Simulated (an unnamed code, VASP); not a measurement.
# Cross-check of Cd (Cd strained to the junction's net) between VASP and the unnamed code

One calculation is typed for both programs; each brings its own data sets. How far apart do they land? The structure shown is the end of the unnamed-code relaxation below.

Main program and level: unnamed code; plane waves, with VASP 6.6.1 beside it; PBE with D3(BJ).

## Step 1: The structure

It takes space group P6_3/mmc (No. 194, hexagonal). The conventional cell has a = 3.120 Å, b = 3.120 Å, c = 5.006 Å, α = 90.00°, β = 90.00°, γ = 120.00°. Nearest to Cd lie 12 Cd at 3.08 to 3.12 Å.

## Step 2: unnamed code: relaxation, PBE with D3(BJ)

The unnamed code runs on its default PAW (the set named soft_2) files.

This run makes the geometry at which the two programs are then compared.

input.yaml reads:

```yaml
crystal:
  lattice:
    - [3.12, 0.0, 0.0]
    - [-1.56, 2.7019992598, 0.0]
    - [0.0, 0.0, 5.5814851485]
  atoms:
    - { symbol: Cd, position: [0.0, 0.0, 0.0] }
    - { symbol: Cd, position: [0.3333333333, 0.6666666667, 0.5] }
kpoints:
  mp_grid: { grid: [12, 12, 6] }
scf:
  occupations: { method: fermi_dirac, width: 0.1 }
  max_iter: 150
hamiltonian:
  xc: pbe
  dispersion: d3bj
relax:
  f_tol: 0.01
  max_steps: 40
  cell: { fix: [a, b, angles] }
```

Command:

```sh
> dft run input.yaml --threads 4 --pin off --max-ram 16384MiB --backend cpu --events-out ev --progress --plain --runs-dir out
```

Numbers of over 12 decimals in the logs are rounded to 6 here.

Output:

```text
Engine: dft, aarch64-unknown-linux-gnu
Pseudopotentials: kind: paw
Pseudopotential: Cd, paw, valence charge 20, recommended cutoff 420 eV (normal), Cd.paw
Functional definition: PBE
  parameter kappa = 0.804
  parameter beta = 0.066725
  exchange = pbe_x(kappa = kappa, mu = beta*pi^2/3)
  correlation = pbe_c(beta = beta)
Crystal: 2 atoms, lattice volume = 47.053 Å³
Basis set: ecut = 420 eV, 907 PW (Γ), exchange–correlation on 48×48×80 points (8 copies of the dense FFT grid, shifted against one another)
Bands: 24, of which v1, the nominal top of the filled ones, is band 20 counted from 1 (19 counted from 0)
Symmetry: 24 space group operations
Space group: P63/mmc (ITA 194), of the structure as read, at distance tolerance 3.6e-5 Å
k-points: 76 of 864
Non-local potential: Cd, projectors of the file, l = 0: 3, l = 1: 2, l = 2: 2, l = 3: 1
PAW form: soft (Blöchl's): semilocal exchange-correlation on the pseudo side does not see the compensation charge
PAW one-centre angular grid: Cd, 590 points (default); XC on 64 Gauss nodes
Initial density: superposition of atomic densities (neutral atoms: chi_scale 0, normalization atom), corrected by the library's trained network
Initial wavefunctions: pseudopotential atomic-orbital guess
Functional: x = pbe(κ = 0.804, μ = 0.219515), c = pbe(β = 0.066725)
SCF iter   1: F=—  HF=-16509.700708 eV  |F-HF|=—  |Δ(HF+E_count)|=         —  Δρ=5.57e-4  dr2=8.73e-5  ethr=1.77e-3  ⟨swp⟩=5.5  Hψ=6988  notcnv=0
preconditioner: auto → Kerker (q_TF=auto, 2.655 Å⁻¹)  [metal: Δε(μ)=0.048 eV  Ē_g=12.702 eV  σ=0.100 eV  W_gap=0.12  n_scr=22 (ndim 8)  ℏωp=26.5 eV  f_vac=0.000  D(μ)=1.06/eV (n_scr^D=2)]
SCF iter   2: F=—  HF=-16509.701279 eV  |F-HF|=—  |Δ(HF+E_count)|=   5.71e-4  Δρ=3.57e-4  dr2=3.81e-5  ethr=2.18e-7  ⟨swp⟩=2.6  Hψ=4019  notcnv=0
SCF iter   3: F=—  HF=-16509.701333 eV  |F-HF|=—  |Δ(HF+E_count)|=   5.47e-5  Δρ=5.86e-5  dr2=1.48e-6  ethr=9.52e-8  ⟨swp⟩=2.0  Hψ=2759  notcnv=0
SCF iter   4: F=—  HF=-16509.701333 eV  |F-HF|=—  |Δ(HF+E_count)|=   1.27e-7  Δρ=3.51e-5  dr2=3.54e-7  ethr=3.69e-9  ⟨swp⟩=2.0  Hψ=3200  notcnv=0
iter 5 did not close the SCF: its close was put off for the readings that it lacked (scf_convergence_deferred on its scf_iter line)
SCF iter   5: F=-16509.701333 eV  HF=-16509.701333 eV  |F-HF|=2.19e-8  |Δ(HF+E_count)|=   1.02e-7  Δρ=1.05e-5  dr2=3.68e-8  ethr=8.85e-10  ⟨swp⟩=2.4  Hψ=3182  notcnv=0
SCF iter   6: F=-16509.701333 eV  HF=-16509.701333 eV  |F-HF|=5.31e-10  |Δ(HF+E_count)|=   2.50e-8  Δρ=2.61e-6  dr2=2.79e-9  ethr=9.20e-11  ⟨swp⟩=1.9  Hψ=5924  notcnv=0
SCF 1 converged in 6 iterations: F = -16509.701333 eV  dr2 = 2.79e-9
  greatest PAW one-centre occupation: 1.000 electrons in one spin orbital (limit 2), on the Cd atom at site 1 (counted from 0), in its partial waves of l = 0
relax step   1: F+E_penalty+E_count = -16509.70133320 eV  Δ(F+E_penalty+E_count) = +0.000e0 eV  max|allowed force component| = 1.110e-16 eV/Å  Δτ_max = 0.0000 Å  P = -3.926 GPa  Ω = 47.053 Å³  fix = [a, b, alpha, beta, gamma]  reactions: a -4.426, b -4.426 GPa  (6 SCF iters, dr2 threshold 1.00e-7 eV, accepted)
[...]
relax step   2: F+E_penalty+E_count = -16509.72772310 eV  Δ(F+E_penalty+E_count) = -2.639e-2 eV  max|allowed force component| = 3.238e-17 eV/Å  Δτ_max = 0.0000 Å  P = -3.110 GPa  Ω = 45.695 Å³  energy of the carried Pulay correction = +5.129e-4 eV  fix = [a, b, alpha, beta, gamma]  reactions: a -3.108, b -3.108 GPa  (5 SCF iters, dr2 threshold 2.00e-7 eV, accepted)
[...]
relax step   6: F+E_penalty+E_count = -16509.77150781 eV  Δ(F+E_penalty+E_count) = -5.660e-4 eV  max|allowed force component| = 6.939e-17 eV/Å  Δτ_max = 0.0000 Å  P = +0.067 GPa  Ω = 42.230 Å³  energy of the carried Pulay correction = +1.937e-3 eV  fix = [a, b, alpha, beta, gamma]  reactions: a +0.106, b +0.106 GPa  (4 SCF iters, dr2 threshold 2.00e-7 eV, accepted)
[...]
relax step   7: F+E_penalty+E_count = -16509.76993381 eV  Δ(F+E_penalty+E_count) = +1.574e-3 eV  max|allowed force component| = 1.018e-16 eV/Å  Δτ_max = 0.0000 Å  P = +0.048 GPa  Ω = 42.230 Å³  fix = [a, b, alpha, beta, gamma]  reactions: a +0.098, b +0.098 GPa  stress off target by 5.08e-2 GPa on what of the cell is left free  SCF on the basis re-selected at this cell (its energy is not comparable with the rows above)  (6 SCF iters)
[...]
relax step   8: F+E_penalty+E_count = -16509.76994917 eV  Δ(F+E_penalty+E_count) = -1.536e-5 eV  max|allowed force component| = 7.401e-17 eV/Å  Δτ_max = 0.0000 Å  P = +0.083 GPa  Ω = 42.203 Å³  energy of the carried Pulay correction = +1.100e-5 eV  fix = [a, b, alpha, beta, gamma]  reactions: a +0.125, b +0.125 GPa  (4 SCF iters, dr2 threshold 6.45e-9 eV, accepted)
[...]
relax step   9: F+E_penalty+E_count = -16509.76994136 eV  Δ(F+E_penalty+E_count) = +7.801e-6 eV  max|allowed force component| = 8.789e-17 eV/Å  Δτ_max = 0.0000 Å  P = +0.083 GPa  Ω = 42.203 Å³  fix = [a, b, alpha, beta, gamma]  reactions: a +0.125, b +0.125 GPa  stress off target by 1.20e-4 GPa on what of the cell is left free  SCF on the basis re-selected at this cell (its energy is not comparable with the rows above)  (4 SCF iters)
basis re-selected at this cell: Δ(F+E_penalty+E_count) = +7.801e-6 eV, ΔP = +0.000 GPa vs the last step (what re-selecting the basis moved, of the pressure what is left beyond the Pulay correction that the steps carried, after the strain that the cell walked since its last selection, with what the two solves' SCF thresholds leave and, on support functions, any second-order correction that the steps lacked; it is no m [...]
SCF converged after 4 iterations
Free energy (F): -16509.769941 eV
Harris-Foulkes:  -16509.769941 eV  (|F-HF|=3.64e-12)
Internal energy: -16509.750186 eV  (E = F + TS)
E sigma→0 (E₀):  -16509.760064 eV
Entropy (-TS):   -0.019755 eV (-9.878 meV/atom)
Fermi energy:    15.204351 eV
--- Per-component energies (eV) ---
  E_band       = -772.188549
  E_kinetic    = 1010.203689
  E_local      = -5764.292362  (includes V_loc(G=0)·N_el)
  E_nonlocal   = 64.095471
  E_hartree    = 2719.529048
  E_xc         = -354.800205
  E_vxc        = -445.106296  (∫ρ·V_xc dr)
  E_paw        = -8163.884179  (= ΣΔE_a)
  E_vpaw       = -1076.147176  (= ΣTr[D̂ρ^β])
  E_aug_tail   = 0.000025  (compensation charges beyond the density's cutoff)
  E_ewald      = -6019.694968
  E_disp       = -0.906706  (pairwise vdW)
  E_smearing   = -0.019755  (= −TS)
  E_closure    = 0.000000  (closes the sum)
  Σ components = -16509.769941   (vs F -16509.769941, Δ=0.00e0)
--- Forces (eV/Å), atoms counted from 1 ---
  atom   1  Cd    -0.00000000     0.00000000     0.00000000
  atom   2  Cd    -0.00000000    -0.00000000    -0.00000000
  max |Σ_I F_I| component: 2.78e-17 eV/Å
--- Stress (GPa, compression-positive) ---
        0.125085      -0.000000       0.000000
       -0.000000       0.125085       0.000000
        0.000000       0.000000       0.000120
  P = ⅓ Tr σ = 0.0834 GPa (0.834 kbar)
--- Relaxed structure (7 steps of the walk, 7 accepted, 2 SCFs on fresh bases) ---
  F+E_penalty+E_count = -16509.76994136 eV   max|allowed force component| = 8.789e-17 eV/Å   (the final SCF, on the basis selected at the relaxed cell)
  cell:  # Å, volume = 42.2030 Å³
    - [3.120000, 0, 0.0]
    - [-1.560000, 2.701999, 0.0]
    - [0.0, 0.0, 5.006147]
  atoms:
    - { symbol: Cd, position: [9.251858539620042e-18, -5.088522196306336e-17, 0.0] }
    - { symbol: Cd, position: [0.333333, 0.666667, 0.500000] }
```

It took 8.2 s on 4 threads of Arm Neoverse V1, shared host; peak memory 0.38 GiB.

## Step 3: VASP: single point, PBE with D3(BJ)

The same cell, functional, mesh and smearing now go to VASP, with its own data sets.

Lines of VASP's logs that name or quote its potential files are left out.

INCAR reads:

```
ALGO = Normal
EDIFF = 1E-7
ENCUT = 520
GGA = PE
ISIF = 2
ISMEAR = -1
IVDW = 12
LASPH = True
LCHARG = False
LREAL = False
LWAVE = False
NBANDS = 19
NELM = 80
PREC = Accurate
SIGMA = 0.1
```

POSCAR reads:

```
Cd
1.0
    3.1200000000      0.0000000000      0.0000000000
   -1.5600000000      2.7019992598      0.0000000000
    0.0000000000      0.0000000000      5.0061465047
Cd
2
Direct
    0.0000000000      0.0000000000      0.0000000000
    0.3333333333      0.6666666667      0.5000000000
```

KPOINTS reads:

```
k-points
0
Gamma
  12 12 6
```

PAW data sets: Cd (PBE family, release 64).

Command:

```sh
> mpirun -np 1 vasp_std > vasp.out
```

Output:

```text
[banner, memory and clock lines left out]
POSCAR found type information on POSCAR Cd
 POSCAR found :  1 types and       2 ions
 LDA part: xc-table for (Slater+PW92), standard interpolation
 POSCAR, INCAR and KPOINTS ok, starting setup
 FFT: planning ... GRIDC
 FFT: planning ... GRID_SOFT
 FFT: planning ... GRID
 WAVECAR not read
 entering main loop
N       E                     dE             d eps       ncg     rms          rms(c)
DAV:   1     0.178515728904E+03    0.17852E+03   -0.13403E+04  2952   0.128E+03
DAV:   2     0.253469855447E+01   -0.17598E+03   -0.16963E+03  3008   0.334E+02
DAV:   3    -0.154327937408E+01   -0.40780E+01   -0.40697E+01  3260   0.582E+01
DAV:   4    -0.155019151039E+01   -0.69121E-02   -0.69117E-02  3159   0.229E+00
DAV:   5    -0.155021226057E+01   -0.20750E-04   -0.20750E-04  3234   0.123E-01    0.479E+00
DAV:   6    -0.145099837536E+01    0.99214E-01   -0.24005E-01  3172   0.596E+00    0.379E+00
DAV:   7    -0.144588015847E+01    0.51182E-02   -0.28318E-02  3235   0.162E+00    0.171E+00
DAV:   8    -0.144601400186E+01   -0.13384E-03   -0.34850E-03  3033   0.739E-01    0.941E-02
DAV:   9    -0.144604914542E+01   -0.35144E-04   -0.97971E-06  3330   0.318E-02    0.366E-02
DAV:  10    -0.144608815982E+01   -0.39014E-04   -0.31703E-05  3096   0.541E-02    0.328E-03
DAV:  11    -0.144608808279E+01    0.77026E-07   -0.12076E-07  2625   0.419E-03
   1 F= -.23525544E+01 E0= -.23427186E+01  d E =-.196716E-01
```

OUTCAR, selected parts (step 3):

```text
 ion  position               nearest neighbor table
   1  0.000  0.000  0.000-   2 3.08   2 3.08   2 3.08   2 3.08   2 3.08   2 3.08
   2  0.333  0.667  0.500-   1 3.08   1 3.08   1 3.08   1 3.08   1 3.08   1 3.08

----------------------------------------------------------------------------------------

  volume of cell :      42.2030

  direct lattice vectors                    reciprocal lattice vectors
     3.120000000  0.000000000  0.000000000     0.320512821  0.185048163  0.000000000
    -1.560000000  2.701999260  0.000000000     0.000000000  0.370096326  0.000000000
     0.000000000  0.000000000  5.006146505     0.000000000  0.000000000  0.199754442

 Following reciprocal coordinates:
            Coordinates               Weight
  0.000000  0.000000  0.000000      1.000000
  0.083333 -0.000000  0.000000      6.000000
  0.166667 -0.000000  0.000000      6.000000
  0.250000 -0.000000  0.000000      6.000000
  0.333333 -0.000000  0.000000      6.000000
  0.416667 -0.000000  0.000000      6.000000
  0.500000 -0.000000  0.000000      3.000000
  0.083333  0.083333  0.000000      6.000000
  0.166667  0.083333  0.000000     12.000000
  0.250000  0.083333  0.000000     12.000000
  0.333333  0.083333  0.000000     12.000000
  0.416667  0.083333  0.000000     12.000000
  0.166667  0.166667  0.000000      6.000000
  0.250000  0.166667  0.000000     12.000000
  0.333333  0.166667  0.000000     12.000000
  0.416667  0.166667  0.000000      6.000000
[...]
4      -6.1506      2.00000
      5      -5.9139      2.00000
      6      -5.8221      2.00000
      7      -5.7531      2.00000
      8      -5.6257      2.00000
      9      -5.3482      2.00000
     10      -5.2822      2.00000
     11      -2.5078      2.00000
     12       4.2342      0.00007
     13       4.5977      0.00000
     14       5.3734      0.00000
     15       7.2523      0.00000
     16      11.7221      0.00000
     17      12.2353      0.00000
     18      13.4882      0.00000
     19      13.9748      0.00000

 k-point    15 :       0.3333    0.1667    0.0000
  band No.  band energies     occupation
      1      -6.5930      2.00000
      2      -6.5748      2.00000
      3      -6.3274      2.00000
      4      -6.1630      2.00000
      5      -5.8960      2.00000
      6      -5.8449      2.00000
      7      -5.7212      2.00000
      8      -5.4460      2.00000
      9      -5.2822      2.00000
     10      -5.2680      2.00000
     11      -0.9606      2.00000
     12       3.0047      1.76827
     13       5.4892      0.00000
     14       6.0111      0.00000
     15       6.6860      0.00000
     16       9.3953      0.00000
     17      10.2702      0.00000
     18      12.9382      0.00000
     19      13.5447      0.00000

 k-point    16 :       0.4167    0.1667    0.0000
  band No.  band energies     occupation
      1      -6.6209      2.00000
      2      -6.6174      2.00000
      3      -6.3282      2.00000
      4      -6.1623      2.00000
      5      -5.9274      2.00000
      6      -5.7992      2.00000
      7      -5.7200      2.00000
      8      -5.3321      2.00000
      9      -5.2854      2.00000
     10      -5.2822      2.00000
     11       0.8612      2.00000
     12       0.9047      2.00000
     13       6.4146      0.00000
     14       6.7785      0.00000
     15       6.9833      0.00000
     16       7.8200      0.00000
     17       9.1145      0.00000
     18      12.7488      0.00000
     19      13.4029      0.00000

 k-point    17 :       0.2500    0.2500    0.0000
  band No.  band energies     occupation
      1      -6.5647      2.00000
      2      -6.3968      2.00000
      3      -6.3780      2.00000
      4      -6.1568      2.00000
      5      -5.9000      2.00000
      6      -5.8215      2.00000
      7      -5.8030      2.00000
      8      -5.5702      2.00000
      9      -5.2976      2.00000
     10      -5.2651      2.00000
     11      -1.1173      2.00000
     12       4.4137      0.00001
     13       5.0744      0.00000
     14       5.3854      0.00000
     15       5.9175      0.00000
     16      11.0102      0.00000
     17      11.0765      0.00000
     18      11.1442      0.00000
     19      12.4517      0.00000

 [... further k-points ...]

------------------------ aborting loop because EDIFF is reached ----------------------------------------

 Edisp (eV)   -0.90647

 E8    (eV) :    -0.4019

  FORCE on cell =-STRESS in cart. coord.  units (eV):
  Direction    XX          YY          ZZ          XY          YZ          ZX
  --------------------------------------------------------------------------------------
  augment    65.72654    65.72655    65.63860     0.00001     0.00000     0.00000
  -------------------------------------------------------------------------------------
  Total       0.12243     0.12243     0.08720    -0.00000    -0.00000     0.00000
  in kB       4.64788     4.64788     3.31051    -0.00000    -0.00000     0.00000
  external pressure =        4.20 kB  Pullay stress =        0.00 kB

 VOLUME and BASIS-vectors are now :
 -----------------------------------------------------------------------------
  energy-cutoff  :      520.00
  volume of cell :       42.20
      direct lattice vectors                 reciprocal lattice vectors
     3.120000000  0.000000000  0.000000000     0.320512821  0.185048163  0.000000000
    -1.560000000  2.701999260  0.000000000     0.000000000  0.370096326  0.000000000
     0.000000000  0.000000000  5.006146505     0.000000000  0.000000000  0.199754442

 POSITION                                       TOTAL-FORCE (eV/Angst)
 -----------------------------------------------------------------------------------
      0.00000      0.00000      0.00000        -0.000000      0.000000      0.000000
     -0.00000      1.80133      2.50307         0.000000      0.000000      0.000000
 -----------------------------------------------------------------------------------
    total drift:                                0.000000     -0.000000     -0.000000

  FREE ENERGIE OF THE ION-ELECTRON SYSTEM (eV)
  ---------------------------------------------------
  free  energy   TOTEN  =        -2.3525544265 eV

  energy  without entropy=       -2.3328828251  energy(sigma->0) =       -2.34271863

[... 7 further parts left out ...]
```

The run ends at a pressure of 0.42 GPa.

## Step 4: Differences

Known differences besides the potentials themselves: the data sets hold 40 valence electrons in the unnamed code (on its default PAW (the set named soft_2) files) and 24 in VASP; the cutoff is 420 eV in the unnamed code and 520 eV in VASP; the unnamed code's pressure holds a Pulay correction, VASP's none. Total energies have different zeros and are not compared.

The two programs side by side:

| quantity | unnamed code | VASP | difference |
| --- | --- | --- | --- |
| pressure (GPa) | 0.08 | 0.42 | -0.34 |

## Step 5: What came out

- difference in pressure (single point, PBE with D3(BJ)): -0.34 GPa

The difference in pressure is -0.34 GPa (single point, PBE with D3(BJ)), within the 1 GPa picked in this series as the mark of a large difference. The data sets hold unlike numbers of valence electrons (40 in the unnamed code and 24 in VASP), so part of the differences may come from the potentials. 1 further pair of this series is not shown here. How closely two codes agree says nothing of how well the functional describes the real material.

[Lines on the potential files, build, host, timing and source positions are cut from VASP's logs without a mark.]

[Logs are printed without paths, hosts, clocks, repeated set-up lines and the standing remarks that a program may print on its own settings, such as how far it seeks lower states.]

[Hosts, paths, dates, database ids (printed as entryN), source tags and the programs' standing remarks are cut or masked in the printed files.]

[VASP runs that did not converge can be left out without a line of their own.]
